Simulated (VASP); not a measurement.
MnSb (relaxed from the CsCl type structure, space group Pm-3m): computed properties

Calculation: r2SCAN meta-GGA, VASP's PBE PAW potentials (set 64) (plane waves; VASP 6.6.1).

```
Item                                                                   Value
----------------------------------  ----------------------------------------
space group                                                      Pm-3m (221)
cell                                 a = b = c = 3.497 Å, α = β = γ = 90.00°
volume per atom                                                21.38 Å³/atom
band gap (over mesh and band path)  none (metal, semimetal or under 0.01 eV)
cell moment                                                          3.93 μB
density                                                           6.86 g/cm³
```

```
CELL_PARAMETERS angstrom
      3.49682     0.00000     0.00000
      0.00000     3.49682     0.00000
      0.00000     0.00000     3.49682
ATOMIC_POSITIONS crystal
  Mn 0.00000 0.00000 0.00000
  Sb 0.50000 0.50000 0.50000
```
Starting moments (μB, in the order of the record's atoms Mn Sb): 4.1 -0.2.

Unless said otherwise, spin-orbit coupling is left out, though it shifts the bands of the heavy elements here.

The structure was generated: MnSb was put into the CsCl type type (Pm-3m), which need not be its known phase. It was relaxed first, which changed the volume by -9 %. Symmetry was kept, so distortions that lower it aren't found.
